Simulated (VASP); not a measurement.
Output of a VASP run:

**OSZICAR**
```
       N       E                     dE             d eps       ncg     rms          rms(c)
DAV:   1     0.851477263765E+02    0.85148E+02   -0.11239E+04  3736   0.132E+03
DAV:   2    -0.588698276412E+01   -0.91035E+02   -0.90189E+02  4644   0.278E+02
DAV:   3    -0.131206971869E+02   -0.72337E+01   -0.71487E+01  7122   0.468E+01
DAV:   4    -0.132588295240E+02   -0.13813E+00   -0.13699E+00  4120   0.744E+00
DAV:   5    -0.132629866051E+02   -0.41571E-02   -0.41562E-02  5430   0.946E-01    0.327E+01
DAV:   6    -0.129363882499E+02    0.32660E+00   -0.43598E-01  3734   0.476E+00    0.204E+01
DAV:   7    -0.128826430177E+02    0.53745E-01   -0.86099E-01  4660   0.617E+00    0.190E+00
DAV:   8    -0.128726751886E+02    0.99678E-02   -0.18008E-01  4497   0.275E+00    0.149E+00
DAV:   9    -0.128714466503E+02    0.12285E-02   -0.43352E-03  5390   0.465E-01    0.454E-01
DAV:  10    -0.128716896759E+02   -0.24303E-03   -0.25740E-03  3860   0.534E-01    0.485E-01
DAV:  11    -0.128715588813E+02    0.13079E-03   -0.25053E-04  4039   0.166E-01    0.519E-02
DAV:  12    -0.128715536011E+02    0.52802E-05   -0.37976E-05  4271   0.599E-02    0.196E-02
DAV:  13    -0.128715553784E+02   -0.17773E-05   -0.60764E-06  4007   0.247E-02    0.759E-04
DAV:  14    -0.128715554499E+02   -0.71472E-07   -0.18389E-07  4228   0.270E-03
   1 F= -.12871555E+02 E0= -.12872748E+02  d E =0.357883E-02
```

### OUTCAR
```
------------------------ aborting loop because EDIFF is reached ----------------------------------------
  FORCE on cell =-STRESS in cart. coord.  units (eV):
  Direction    XX          YY          ZZ          XY          YZ          ZX
  --------------------------------------------------------------------------------------
  Total        0.0453048     -0.0326464      0.0096223      0.0000000     -0.0000000      0.0000000
  in kB        1.1105924     -0.8002867      0.2358788      0.0000000     -0.0000000      0.0000000
  external PRESSURE =       0.1820615 kB  Pullay stress =       0.0000000 kB
  volume of cell :       65.36
      direct lattice vectors                 reciprocal lattice vectors
     1.828388746 -3.166862482  0.000000000     0.273464820 -0.157884974  0.000000000
     1.828388746  3.166862482  0.000000000     0.273464820  0.157884974  0.000000000
     0.000000000  0.000000000  5.643809547     0.000000000  0.000000000  0.177185284
 POSITION                                       TOTAL-FORCE (eV/Angst)
 -----------------------------------------------------------------------------------
      1.82839      1.05562      1.41095         0.000000     -0.034879      0.000000
      1.82839     -1.08062      4.23286         0.000000      0.034879      0.000000
 -----------------------------------------------------------------------------------
    total drift:                                0.000000      0.000001      0.000000
  FREE ENERGIE OF THE ION-ELECTRON SYSTEM (eV)
  ---------------------------------------------------
  free  energy   TOTEN  =       -12.8715554499 eV

  energy  without entropy=      -12.8751342839  energy(sigma->0) =      -12.87274839
```
(Selected blocks of OUTCAR.)

POSCAR:
```
Y
1
    1.8283887459    -3.1668624816    -0.0000000000
    1.8283887459     3.1668624816    -0.0000000000
    0.0000000000    -0.0000000000     5.6438095468
Y
2
Direct
  0.3333330000   0.6666670000   0.2500000000
  0.6706141243   0.3293858757   0.7500000000
```

Q: Reconstruct the remaining input files.

A: This is not unique; one that fits is the input of the run itself, PBE GGA, plane waves, VASP's PBE PAW potentials (set 64).

**KPOINTS**
```
Automatic
0
gamma
10 10 6
```

### INCAR
```
SYSTEM = Y
PREC = Accurate; ENCUT = 480; LREAL = F
LASPH = T
EDIFF = 1E-7; NELM = 100; ALGO = Normal
LMAXMIX = 4
ISMEAR = 1; SIGMA = 0.1
GGA = PE
ISIF = 2
LWAVE = F; LCHARG = F
```

POTCAR, in this order: Y_sv (PBE.64 set). Program: vasp_std.

The compound is Y in the hcp structure. This cell was strained or had an atom moved on purpose.
